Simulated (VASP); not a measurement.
OSZICAR of a VASP run on Ta:

### OSZICAR
```
...
       N       E                     dE             d eps       ncg     rms          rms(c)
DAV:   1    -0.321590568273E+03   -0.13036E+00   -0.73206E-03   464   0.211E+00    0.198E-02
RMM:   2    -0.321591145195E+03   -0.57692E-03   -0.59198E-03   445   0.164E-01    0.156E-02
RMM:   3    -0.321591219437E+03   -0.74242E-04   -0.65988E-04   430   0.682E-02    0.128E-02
RMM:   4    -0.321591226406E+03   -0.69691E-05   -0.78898E-05   313   0.272E-02
     35 T=   309. E= -.32055225E+03 F= -.32159123E+03 E0= -.32102774E+03  EK= 0.10390E+01 SP= 0.00E+00 SK= 0.00E+00
       N       E                     dE             d eps       ncg     rms          rms(c)
DAV:   1    -0.321730029858E+03   -0.13881E+00   -0.11237E-02   478   0.225E+00    0.276E-02
RMM:   2    -0.321730775837E+03   -0.74598E-03   -0.77453E-03   432   0.193E-01    0.163E-02
RMM:   3    -0.321730876003E+03   -0.10017E-03   -0.85418E-04   421   0.793E-02    0.128E-02
RMM:   4    -0.321730885069E+03   -0.90654E-05   -0.10873E-04   335   0.317E-02    0.101E-02
RMM:   5    -0.321730885751E+03   -0.68240E-06   -0.25902E-05   229   0.163E-02
     36 T=   351. E= -.32055246E+03 F= -.32173089E+03 E0= -.32116569E+03  EK= 0.11784E+01 SP= 0.00E+00 SK= 0.00E+00
       N       E                     dE             d eps       ncg     rms          rms(c)
DAV:   1    -0.321875572710E+03   -0.14469E+00   -0.12081E-02   510   0.238E+00    0.357E-02
RMM:   2    -0.321876283226E+03   -0.71052E-03   -0.74147E-03   443   0.192E-01    0.137E-02
RMM:   3    -0.321876377526E+03   -0.94300E-04   -0.76943E-04   423   0.747E-02    0.105E-02
RMM:   4    -0.321876385249E+03   -0.77233E-05   -0.93444E-05   323   0.296E-02
     37 T=   394. E= -.32055266E+03 F= -.32187639E+03 E0= -.32130872E+03  EK= 0.13237E+01 SP= 0.00E+00 SK= 0.00E+00
       N       E                     dE             d eps       ncg     rms          rms(c)
DAV:   1    -0.322023953643E+03   -0.14758E+00   -0.12833E-02   526   0.253E+00    0.198E-02
RMM:   2    -0.322024810599E+03   -0.85696E-03   -0.86774E-03   430   0.207E-01    0.163E-02
RMM:   3    -0.322024929445E+03   -0.11885E-03   -0.97289E-04   440   0.850E-02    0.161E-02
RMM:   4    -0.322024939128E+03   -0.96835E-05   -0.11155E-04   315   0.331E-02    0.148E-02
RMM:   5    -0.322024939693E+03   -0.56469E-06   -0.27342E-05   238   0.170E-02
     38 T=   438. E= -.32055289E+03 F= -.32202494E+03 E0= -.32145403E+03  EK= 0.14721E+01 SP= 0.00E+00 SK= 0.00E+00
       N       E                     dE             d eps       ncg     rms          rms(c)
DAV:   1    -0.322172805474E+03   -0.14787E+00   -0.14055E-02   502   0.265E+00    0.214E-02
RMM:   2    -0.322173703921E+03   -0.89845E-03   -0.91473E-03   423   0.209E-01    0.176E-02
RMM:   3    -0.322173825538E+03   -0.12162E-03   -0.97935E-04   442   0.815E-02    0.163E-02
RMM:   4    -0.322173834347E+03   -0.88088E-05   -0.10766E-04   315   0.320E-02    0.132E-02
RMM:   5    -0.322173834456E+03   -0.10884E-06   -0.28161E-05   240   0.168E-02
     39 T=   482. E= -.32055313E+03 F= -.32217383E+03 E0= -.32159890E+03  EK= 0.16207E+01 SP= 0.00E+00 SK= 0.00E+00
       N       E                     dE             d eps       ncg     rms          rms(c)
DAV:   1    -0.322319245174E+03   -0.14541E+00   -0.11510E-02   456   0.278E+00    0.341E-02
RMM:   2    -0.322320333665E+03   -0.10885E-02   -0.11224E-02   426   0.219E-01    0.129E-02
RMM:   3    -0.322320468170E+03   -0.13451E-03   -0.11557E-03   443   0.880E-02    0.106E-02
RMM:   4    -0.322320480737E+03   -0.12567E-04   -0.14073E-04   340   0.351E-02    0.779E-03
RMM:   5    -0.322320482840E+03   -0.21033E-05   -0.32919E-05   244   0.181E-02
     40 T=   526. E= -.32055335E+03 F= -.32232048E+03 E0= -.32174073E+03  EK= 0.17671E+01 SP= 0.00E+00 SK= 0.00E+00
       N       E                     dE             d eps       ncg     rms          rms(c)
DAV:   1    -0.322460729114E+03   -0.14025E+00   -0.22753E-02   502   0.290E+00    0.360E-02
RMM:   2    -0.322462176020E+03   -0.14469E-02   -0.14771E-02   437   0.266E-01    0.170E-02
RMM:   3    -0.322462370172E+03   -0.19415E-03   -0.15544E-03   434   0.106E-01    0.174E-02
RMM:   4    -0.322462385054E+03   -0.14882E-04   -0.18150E-04   350   0.416E-02    0.141E-02
RMM:   5    -0.322462386152E+03   -0.10983E-05   -0.40938E-05   264   0.209E-02
     41 T=   568. E= -.32055355E+03 F= -.32246239E+03 E0= -.32187704E+03  EK= 0.19088E+01 SP= 0.00E+00 SK= 0.00E+00
       N       E                     dE             d eps       ncg     rms          rms(c)
DAV:   1    -0.322595426182E+03   -0.13304E+00   -0.21185E-02   534   0.302E+00    0.244E-02
RMM:   2    -0.322597074533E+03   -0.16484E-02   -0.16664E-02   447   0.278E-01    0.195E-02
RMM:   3    -0.322597290953E+03   -0.21642E-03   -0.17770E-03   458   0.111E-01    0.197E-02
RMM:   4    -0.322597309281E+03   -0.18328E-04   -0.20739E-04   359   0.437E-02    0.173E-02
RMM:   5    -0.322597309939E+03   -0.65741E-06   -0.47778E-05   275   0.222E-02
     42 T=   608. E= -.32055379E+03 F= -.32259731E+03 E0= -.32200559E+03  EK= 0.20435E+01 SP= 0.00E+00 SK= 0.00E+00
       N       E                     dE             d eps       ncg     rms          rms(c)
DAV:   1    -0.322721404183E+03   -0.12409E+00   -0.21645E-02   536   0.310E+00    0.326E-02
RMM:   2    -0.322722978865E+03   -0.15747E-02   -0.16094E-02   430   0.278E-01    0.206E-02
RMM:   3    -0.322723194295E+03   -0.21543E-03   -0.17376E-03   455   0.110E-01    0.196E-02
RMM:   4    -0.322723211125E+03   -0.16830E-04   -0.20054E-04   364   0.433E-02    0.156E-02
RMM:   5    -0.322723211915E+03   -0.79012E-06   -0.46392E-05   268   0.220E-02
     43 T=   645. E= -.32055401E+03 F= -.32272321E+03 E0= -.32212435E+03  EK= 0.21692E+01 SP= 0.00E+00 SK= 0.00E+00
       N       E                     dE             d eps       ncg     rms          rms(c)
DAV:   1    -0.322836489190E+03   -0.11328E+00   -0.24737E-02   552   0.317E+00    0.412E-02
RMM:   2    -0.322838054494E+03   -0.15653E-02   -0.16096E-02   434   0.276E-01    0.143E-02
RMM:   3    -0.322838272522E+03   -0.21803E-03   -0.17356E-03   453   0.110E-01    0.145E-02
RMM:   4    -0.322838290804E+03   -0.18281E-04   -0.20083E-04   350   0.434E-02    0.111E-02
RMM:   5    -0.322838293216E+03   -0.24116E-05   -0.46070E-05   267   0.219E-02
     44 T=   680. E= -.32055420E+03 F= -.32283829E+03 E0= -.32223154E+03  EK= 0.22841E+01 SP= 0.00E+00 SK= 0.00E+00
       N       E                     dE             d eps       ncg     rms          rms(c)
DAV:   1    -0.322938921190E+03   -0.10063E+00   -0.26443E-02   536   0.327E+00    0.375E-02
RMM:   2    -0.322940793883E+03   -0.18727E-02   -0.19057E-02   431   0.301E-01    0.196E-02
RMM:   3    -0.322941046195E+03   -0.25231E-03   -0.20332E-03   457   0.120E-01    0.206E-02
RMM:   4    -0.322941066317E+03   -0.20122E-04   -0.23533E-04   356   0.471E-02    0.175E-02
RMM:   5    -0.322941068234E+03   -0.19171E-05   -0.52386E-05   278   0.237E-02
     45 T=   710. E= -.32055436E+03 F= -.32294107E+03 E0= -.32232570E+03  EK= 0.23867E+01 SP= 0.00E+00 SK= 0.00E+00
       N       E                     dE             d eps       ncg     rms          rms(c)
DAV:   1    -0.323028420820E+03   -0.87355E-01   -0.18415E-02   536   0.333E+00    0.230E-02
RMM:   2    -0.323030155342E+03   -0.17345E-02   -0.17518E-02   441   0.280E-01    0.208E-02
RMM:   3    -0.323030379667E+03   -0.22432E-03   -0.18430E-03   463   0.111E-01    0.203E-02
RMM:   4    -0.323030398439E+03   -0.18772E-04   -0.21284E-04   346   0.442E-02    0.175E-02
RMM:   5    -0.323030399137E+03   -0.69825E-06   -0.51908E-05   273   0.230E-02
     46 T=   737. E= -.32055452E+03 F= -.32303040E+03 E0= -.32240578E+03  EK= 0.24759E+01 SP= 0.00E+00 SK= 0.00E+00
       N       E                     dE             d eps       ncg     rms          rms(c)
DAV:   1    -0.323103389107E+03   -0.72991E-01   -0.25008E-02   512   0.337E+00    0.443E-02
RMM:   2    -0.323105179632E+03   -0.17905E-02   -0.18548E-02   437   0.297E-01    0.194E-02
RMM:   3    -0.323105428595E+03   -0.24896E-03   -0.19804E-03   452   0.118E-01    0.194E-02
RMM:   4    -0.323105447708E+03   -0.19113E-04   -0.22622E-04   369   0.460E-02    0.151E-02
RMM:   5    -0.323105448632E+03   -0.92484E-06   -0.50525E-05   270   0.232E-02
     47 T=   759. E= -.32055467E+03 F= -.32310545E+03 E0= -.32247096E+03  EK= 0.25508E+01 SP= 0.00E+00 SK= 0.00E+00
       N       E                     dE             d eps       ncg     rms          rms(c)
DAV:   1    -0.323163578714E+03   -0.58131E-01   -0.27277E-02   512   0.343E+00    0.402E-02
RMM:   2    -0.323165420516E+03   -0.18418E-02   -0.18818E-02   455   0.303E-01    0.169E-02
RMM:   3    -0.323165675241E+03   -0.25472E-03   -0.19999E-03   452   0.121E-01    0.191E-02
RMM:   4    -0.323165695037E+03   -0.19797E-04   -0.22483E-04   358   0.469E-02    0.160E-02
RMM:   5    -0.323165696979E+03   -0.19411E-05   -0.49307E-05   273   0.233E-02
     48 T=   777. E= -.32055480E+03 F= -.32316570E+03 E0= -.32252084E+03  EK= 0.26109E+01 SP= 0.00E+00 SK= 0.00E+00
       N       E                     dE             d eps       ncg     rms          rms(c)
DAV:   1    -0.323208548035E+03   -0.42853E-01   -0.33518E-02   536   0.347E+00    0.310E-02
RMM:   2    -0.323210628587E+03   -0.20806E-02   -0.21061E-02   434   0.320E-01    0.237E-02
RMM:   3    -0.323210918888E+03   -0.29030E-03   -0.22942E-03   451   0.128E-01    0.254E-02
RMM:   4    -0.323210940853E+03   -0.21965E-04   -0.25479E-04   364   0.497E-02    0.224E-02
RMM:   5    -0.323210941887E+03   -0.10345E-05   -0.56879E-05   275   0.247E-02
     49 T=   790. E= -.32055497E+03 F= -.32321094E+03 E0= -.32255529E+03  EK= 0.26560E+01 SP= 0.00E+00 SK= 0.00E+00
       N       E                     dE             d eps       ncg     rms          rms(c)
DAV:   1    -0.323238911217E+03   -0.27970E-01   -0.19479E-02   512   0.349E+00    0.242E-02
RMM:   2    -0.323240977195E+03   -0.20660E-02   -0.20884E-02   446   0.297E-01    0.215E-02
RMM:   3    -0.323241232022E+03   -0.25483E-03   -0.21326E-03   450   0.119E-01    0.203E-02
RMM:   4    -0.323241255652E+03   -0.23631E-04   -0.25913E-04   353   0.476E-02    0.174E-02
RMM:   5    -0.323241257174E+03   -0.15215E-05   -0.61335E-05   280   0.247E-02
     50 T=   799. E= -.32055511E+03 F= -.32324126E+03 E0= -.32257454E+03  EK= 0.26861E+01 SP= 0.00E+00 SK= 0.00E+00
```

Q: Which electronic solver shows in the log?

A: It is blocked Davidson (ALGO = Normal, or the opening steps of other solvers) and then RMM-DIIS (ALGO = Fast or VeryFast). The INCAR had ALGO = Fast.

Q: Can the final energy be trusted as converged?

A: Only in the electronic loop, which met its threshold. This is molecular dynamics, so the last energy belongs to one moment of the motion, not to a relaxed structure. The run also used 27 atoms at the Γ point alone, which is too coarse a sampling for a metal's energy to be converged in k-points. The settings were EDIFF = 1E-5, NELM = 100 (PBE GGA, plane waves, VASP's PBE PAW potentials (set 64)).

The cell is a supercell, built from Ta (bcc). Its lattice is the typed one, not relaxed at this level.
